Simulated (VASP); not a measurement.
Calculation: LDA (Ceperley-Alder, Perdew-Zunger), VASP's LDA PAW potentials (set 64) (plane waves; VASP).

A VASP calculation is set up with these files.

### KPOINTS
```
Automatic mesh
0
G
  3 3 3
0.5 0.5 0.5
```

### POSCAR
```
HfO2
1.0
  5.0493510000   0.0000000000   0.0000000000
  0.0000000000   5.1053140000   0.0000000000
 -0.8684560000   0.0000000000   5.1571680000
Hf O
4 8
direct
  0.2761400000   0.4580600000   0.7079100000
  0.7238600000   0.5419400000   0.2920900000
  0.7238600000   0.9580600000   0.7920900000
  0.2761400000   0.0419400000   0.2079100000
  0.4480000000   0.7425300000   0.9785800000
  0.5520000000   0.2574700000   0.0214200000
  0.5520000000   0.2425300000   0.5214200000
  0.4480000000   0.7574700000   0.4785800000
  0.0683600000   0.3307600000   0.3462500000
  0.9316400000   0.6692400000   0.6537500000
  0.9316400000   0.8307600000   0.1537500000
  0.0683600000   0.1692400000   0.8462500000
```

INCAR:
```
SYSTEM=HfO2
PREC=Accurate; ENCUT=240; LREAL=.FALSE.
LASPH=.TRUE.
EDIFF=1E-03; NELM=100; ALGO=Normal
LMAXMIX=6
ISMEAR=1; SIGMA=0.272
IBRION=2; NSW=50; ISIF=3
EDIFFG=-0.01
LWAVE=.FALSE.; LCHARG=.FALSE.
```

POTCAR, in this order: Hf_pv O (LDA.64 set). Program: vasp_std.

The run wrote:

**OSZICAR**
```
...
DAV:   2    -0.147998774210E+03   -0.37198E-02   -0.12055E-01  1256   0.177E+00    0.122E+00
DAV:   3    -0.147996673791E+03    0.21004E-02   -0.29589E-03   920   0.315E-01    0.620E-01
DAV:   4    -0.147996207115E+03    0.46668E-03   -0.12919E-03   636   0.213E-01
  31 F= -.14799621E+03 E0= -.14800413E+03  d E =-.370101E-01
       N       E                     dE             d eps       ncg     rms          rms(c)
DAV:   1    -0.148016046896E+03   -0.19373E-01   -0.12938E+01  1040   0.184E+01    0.305E+00
DAV:   2    -0.148024599335E+03   -0.85524E-02   -0.26907E-01  1240   0.264E+00    0.184E+00
DAV:   3    -0.148020100952E+03    0.44984E-02   -0.70092E-03  1264   0.470E-01    0.969E-01
DAV:   4    -0.148019062800E+03    0.10382E-02   -0.22154E-03   736   0.282E-01    0.238E-01
DAV:   5    -0.148019072431E+03   -0.96313E-05   -0.39356E-04   628   0.117E-01
  32 F= -.14801907E+03 E0= -.14802651E+03  d E =-.598754E-01
       N       E                     dE             d eps       ncg     rms          rms(c)
DAV:   1    -0.148031844657E+03   -0.12782E-01   -0.25601E+00  1040   0.813E+00    0.217E+00
DAV:   2    -0.148035059228E+03   -0.32146E-02   -0.56001E-02  1248   0.117E+00    0.932E-01
DAV:   3    -0.148034276807E+03    0.78242E-03   -0.14384E-03   712   0.237E-01
  33 F= -.14803428E+03 E0= -.14804156E+03  d E =-.152044E-01
       N       E                     dE             d eps       ncg     rms          rms(c)
DAV:   1    -0.148036276727E+03   -0.12175E-02   -0.16017E+00  1040   0.641E+00    0.173E+00
DAV:   2    -0.148038222751E+03   -0.19460E-02   -0.34554E-02  1248   0.915E-01    0.776E-01
DAV:   3    -0.148037727714E+03    0.49504E-03   -0.90196E-04   640   0.191E-01
  34 F= -.14803773E+03 E0= -.14804490E+03  d E =-.186553E-01
       N       E                     dE             d eps       ncg     rms          rms(c)
DAV:   1    -0.148044772712E+03   -0.65500E-02   -0.15204E+00  1040   0.625E+00    0.104E+00
DAV:   2    -0.148045574640E+03   -0.80193E-03   -0.28095E-02  1280   0.830E-01    0.703E-01
DAV:   3    -0.148044860435E+03    0.71420E-03   -0.71475E-04   648   0.171E-01
  35 F= -.14804486E+03 E0= -.14805205E+03  d E =-.713272E-02
       N       E                     dE             d eps       ncg     rms          rms(c)
DAV:   1    -0.148046315965E+03   -0.74132E-03   -0.17770E+00  1040   0.675E+00    0.113E+00
DAV:   2    -0.148047249351E+03   -0.93339E-03   -0.32868E-02  1280   0.897E-01    0.761E-01
DAV:   3    -0.148046432243E+03    0.81711E-03   -0.81470E-04   644   0.182E-01
  36 F= -.14804643E+03 E0= -.14805361E+03  d E =-.870453E-02
       N       E                     dE             d eps       ncg     rms          rms(c)
DAV:   1    -0.148049068103E+03   -0.18188E-02   -0.69204E-01  1040   0.434E+00    0.117E+00
DAV:   2    -0.148049198967E+03   -0.13086E-03   -0.16334E-02  1256   0.634E-01    0.536E-01
DAV:   3    -0.148048758492E+03    0.44047E-03   -0.73447E-04   640   0.173E-01
  37 F= -.14804876E+03 E0= -.14805602E+03  d E =-.232625E-02
       N       E                     dE             d eps       ncg     rms          rms(c)
DAV:   1    -0.148048759106E+03    0.43986E-03   -0.45604E-02  1056   0.111E+00    0.336E-01
DAV:   2    -0.148048760837E+03   -0.17310E-05   -0.10436E-03   628   0.170E-01
  38 F= -.14804876E+03 E0= -.14805607E+03  d E =-.232859E-02
       N       E                     dE             d eps       ncg     rms          rms(c)
DAV:   1    -0.148051460660E+03   -0.27016E-02   -0.52533E-01  1040   0.382E+00    0.110E+00
DAV:   2    -0.148050766317E+03    0.69434E-03   -0.13255E-02  1272   0.567E-01    0.391E-01
DAV:   3    -0.148050242310E+03    0.52401E-03   -0.45546E-04   612   0.137E-01
  39 F= -.14805024E+03 E0= -.14805752E+03  d E =-.148147E-02
       N       E                     dE             d eps       ncg     rms          rms(c)
DAV:   1    -0.148050075421E+03    0.69090E-03   -0.40348E-03   944   0.327E-01    0.174E-01
DAV:   2    -0.148050062294E+03    0.13127E-04   -0.13401E-04   556   0.647E-02
  40 F= -.14805006E+03 E0= -.14805736E+03  d E =-.130146E-02
       N       E                     dE             d eps       ncg     rms          rms(c)
DAV:   1    -0.148050122870E+03   -0.47450E-04   -0.26443E-03   680   0.274E-01    0.782E-02
DAV:   2    -0.148050123303E+03   -0.43268E-06   -0.10711E-04   544   0.578E-02
  41 F= -.14805012E+03 E0= -.14805743E+03  d E =-.136247E-02
       N       E                     dE             d eps       ncg     rms          rms(c)
DAV:   1    -0.148052202912E+03   -0.20800E-02   -0.18493E-01  1048   0.229E+00    0.148E+00
DAV:   2    -0.148050784763E+03    0.14181E-02   -0.73993E-03  1160   0.419E-01    0.534E-01
DAV:   3    -0.148050244793E+03    0.53997E-03   -0.51787E-04   560   0.140E-01
  42 F= -.14805024E+03 E0= -.14805762E+03  d E =-.121490E-03
       N       E                     dE             d eps       ncg     rms          rms(c)
DAV:   1    -0.148050929253E+03   -0.14449E-03   -0.28394E-02  1048   0.911E-01    0.468E-01
DAV:   2    -0.148050752780E+03    0.17647E-03   -0.11601E-03   532   0.172E-01
  43 F= -.14805075E+03 E0= -.14805808E+03  d E =-.629477E-03
       N       E                     dE             d eps       ncg     rms          rms(c)
DAV:   1    -0.148050847556E+03    0.81696E-04   -0.81828E-03  1072   0.476E-01    0.357E-01
DAV:   2    -0.148050733039E+03    0.11452E-03   -0.28594E-04   536   0.869E-02
  44 F= -.14805073E+03 E0= -.14805805E+03  d E =-.609736E-03
       N       E                     dE             d eps       ncg     rms          rms(c)
DAV:   1    -0.148051346834E+03   -0.49928E-03   -0.11557E-01  1048   0.175E+00    0.445E-01
DAV:   2    -0.148051188054E+03    0.15878E-03   -0.24356E-03   692   0.254E-01
  45 F= -.14805119E+03 E0= -.14805852E+03  d E =-.455015E-03
       N       E                     dE             d eps       ncg     rms          rms(c)
DAV:   1    -0.148051048303E+03    0.29853E-03   -0.32726E-02  1056   0.918E-01    0.293E-01
DAV:   2    -0.148050943703E+03    0.10460E-03   -0.66261E-04   568   0.134E-01
  46 F= -.14805094E+03 E0= -.14805827E+03  d E =-.210664E-03
       N       E                     dE             d eps       ncg     rms          rms(c)
DAV:   1    -0.148051013198E+03    0.35105E-04   -0.92536E-03  1024   0.502E-01    0.104E-01
DAV:   2    -0.148051010100E+03    0.30979E-05   -0.22101E-04   532   0.774E-02
  47 F= -.14805101E+03 E0= -.14805834E+03  d E =-.277060E-03
       N       E                     dE             d eps       ncg     rms          rms(c)
DAV:   1    -0.148051056340E+03   -0.43142E-04   -0.27988E-03   780   0.272E-01    0.828E-02
DAV:   2    -0.148051050792E+03    0.55481E-05   -0.92023E-05   532   0.505E-02
  48 F= -.14805105E+03 E0= -.14805838E+03  d E =-.317752E-03
       N       E                     dE             d eps       ncg     rms          rms(c)
DAV:   1    -0.148051054329E+03    0.20109E-05   -0.26921E-04   532   0.853E-02    0.295E-02
DAV:   2    -0.148051054127E+03    0.20222E-06   -0.18786E-05   532   0.214E-02
  49 F= -.14805105E+03 E0= -.14805838E+03  d E =-.321087E-03
       N       E                     dE             d eps       ncg     rms          rms(c)
DAV:   1    -0.148051058508E+03   -0.41790E-05   -0.18481E-04   532   0.696E-02    0.222E-02
DAV:   2    -0.148051058711E+03   -0.20325E-06   -0.12568E-05   532   0.177E-02
  50 F= -.14805106E+03 E0= -.14805838E+03  d E =-.325672E-03
```

### OUTCAR
```
------------------------ aborting loop because EDIFF is reached ----------------------------------------
  FORCE on cell =-STRESS in cart. coord.  units (eV):
  Direction    XX          YY          ZZ          XY          YZ          ZX
  --------------------------------------------------------------------------------------
  Total        0.1836188      0.0838129      0.1682279      0.0000000      0.0000000      0.1880978
  in kB        2.8619721      1.3063481      2.6220822      0.0000000      0.0000000      2.9317837
  external PRESSURE =       2.2634674 kB  Pullay stress =       0.0000000 kB
  volume of cell :      102.79
      direct lattice vectors                 reciprocal lattice vectors
     4.674710977  0.000000000  0.147091777     0.212973562  0.000000000  0.029982312
     0.000000000  4.816538927  0.000000000     0.000000000  0.207617963  0.000000000
    -0.639870924  0.000000000  4.545199525    -0.006892252  0.000000000  0.219042056
 POSITION                                       TOTAL-FORCE (eV/Angst)
 -----------------------------------------------------------------------------------
      0.79593      2.24304      3.32362         0.001697      0.005609     -0.004221
      3.23891      2.57350      1.36867        -0.001697     -0.005609      0.004221
      2.91898      4.65131      3.64127        -0.001697      0.005609      0.004221
      1.11586      0.16523      1.05102         0.001697     -0.005609     -0.004221
      1.44579      3.57093      4.59763        -0.013536      0.017499      0.014079
      2.58905      1.24561      0.09466         0.013536     -0.017499     -0.014079
      2.26912      1.16266      2.36726         0.013536      0.017499     -0.014079
      1.76572      3.65388      2.32503        -0.013536     -0.017499      0.014079
      0.39829      2.02316      1.18587         0.018193     -0.001307      0.005757
      3.63655      2.79338      3.50642        -0.018193      0.001307     -0.005757
      3.95649      4.43143      1.23382        -0.018193     -0.001307     -0.005757
      0.07835      0.38511      3.45847         0.018193      0.001307      0.005757
 -----------------------------------------------------------------------------------
    total drift:                                0.000000      0.000000      0.000000
  FREE ENERGIE OF THE ION-ELECTRON SYSTEM (eV)
  ---------------------------------------------------
  free  energy   TOTEN  =      -148.0510587113 eV

  energy  without entropy=     -148.0730371456  energy(sigma->0) =     -148.05838486
```
(Selected blocks of OUTCAR.)

### CONTCAR
```
HfO2
   1.00000000000000
     4.6747109769140280    0.0000000000000000    0.1470917766790540
     0.0000000000000000    4.8165389271403196    0.0000000000000000
    -0.6398709240081678    0.0000000000000000    4.5451995251753470
  Hf              O
     4     8
Direct
     0.2691616876006849    0.4656948719535129    0.7225272482444304
     0.7308383123993154    0.5343051280464870    0.2774727517555697
     0.7308383123993155    0.9656948719535130    0.7774727517555696
     0.2691616876006849    0.0343051280464871    0.2225272482444303
     0.4457623068412633    0.7413888004145922    0.9971087753442225
     0.5542376931587367    0.2586111995854077    0.0028912246557775
     0.5542376931587367    0.2413888004145924    0.5028912246557776
     0.4457623068412633    0.7586111995854078    0.4971087753442224
     0.1203800074199497    0.4200449588900100    0.2570099915330440
     0.8796199925800502    0.5799550411099904    0.7429900084669558
     0.8796199925800502    0.9200449588900096    0.2429900084669560
     0.1203800074199497    0.0799550411099902    0.7570099915330442
```

### stdout
```
...
       N       E                     dE             d eps       ncg     rms          rms(c)
DAV:   1    -0.148051048303E+03    0.29853E-03   -0.32726E-02  1056   0.918E-01    0.293E-01
DAV:   2    -0.148050943703E+03    0.10460E-03   -0.66261E-04   568   0.134E-01
  46 F= -.14805094E+03 E0= -.14805827E+03  d E =-.210664E-03
 curvature:  -0.53 expect dE=-0.775E-03 dE for cont linesearch -0.767E-04
 ZBRENT: interpolating
 opt :   0.5726  next Energy=  -148.050983 (dE=-0.250E-03)
 bond charge predicted
       N       E                     dE             d eps       ncg     rms          rms(c)
DAV:   1    -0.148051013198E+03    0.35105E-04   -0.92536E-03  1024   0.502E-01    0.104E-01
DAV:   2    -0.148051010100E+03    0.30979E-05   -0.22101E-04   532   0.774E-02
  47 F= -.14805101E+03 E0= -.14805834E+03  d E =-.277060E-03
 curvature:  -0.27 expect dE=-0.470E-03 dE for cont linesearch -0.750E-04
 ZBRENT: interpolating
 opt :   0.5013  next Energy=  -148.051206 (dE=-0.473E-03)
 bond charge predicted
       N       E                     dE             d eps       ncg     rms          rms(c)
DAV:   1    -0.148051056340E+03   -0.43142E-04   -0.27988E-03   780   0.272E-01    0.828E-02
DAV:   2    -0.148051050792E+03    0.55481E-05   -0.92023E-05   532   0.505E-02
  48 F= -.14805105E+03 E0= -.14805838E+03  d E =-.317752E-03
 curvature:  -0.06 expect dE=-0.723E-04 dE for cont linesearch -0.529E-05
 ZBRENT: interpolating
 opt :   0.4789  next Energy=  -148.051056 (dE=-0.323E-03)
 bond charge predicted
       N       E                     dE             d eps       ncg     rms          rms(c)
DAV:   1    -0.148051054329E+03    0.20109E-05   -0.26921E-04   532   0.853E-02    0.295E-02
DAV:   2    -0.148051054127E+03    0.20222E-06   -0.18786E-05   532   0.214E-02
  49 F= -.14805105E+03 E0= -.14805838E+03  d E =-.321087E-03
 curvature:  -0.07 expect dE=-0.582E-04 dE for cont linesearch -0.149E-05
 ZBRENT: interpolating
 opt :   0.4612  next Energy=  -148.051057 (dE=-0.324E-03)
 bond charge predicted
       N       E                     dE             d eps       ncg     rms          rms(c)
DAV:   1    -0.148051058508E+03   -0.41790E-05   -0.18481E-04   532   0.696E-02    0.222E-02
DAV:   2    -0.148051058711E+03   -0.20325E-06   -0.12568E-05   532   0.177E-02
  50 F= -.14805106E+03 E0= -.14805838E+03  d E =-.325672E-03
 curvature:  -0.13 expect dE=-0.101E-03 dE for cont linesearch -0.139E-05
 ZBRENT: accuracy reached
 trial: gam= 0.59198 g(F)=  0.213E-03 g(S)=  0.562E-03 ort =-0.177E-03 (trialstep = 0.451E+00)
 search vector abs. value=  0.159E-02
```

Convergence was not reached.

The run did not end as a converged relaxation. At this cut-off the stress carries a Pulay error, which pulls relaxed volumes low. Here the cell shrinks from 132.9 to 102.8 Å^3, an artefact of the far too low cut-off and not a property of HfO2. Energy and stress use the plane-wave basis of the starting cell.

The structure comes from a computed database's entry for monoclinic HfO2 (P2_1/c). This run relaxes it. Symmetry was kept, so distortions that lower it aren't found. The k-mesh is coarse (spacing up to 0.46 per Å, 2π included), so the numbers may not be converged in it. The run is one of a series of settings (EDIFF = 1E-03, EDIFFG = -0.01, ENCUT = 240, IBRION = 2, ISIF = 3, ISMEAR = 1, NSW = 50, SIGMA = 0.272, KPOINTS 3×3×3 Γ-centred mesh shifted by (0.5, 0.5, 0.5) against the base run), some of them coarse on purpose.
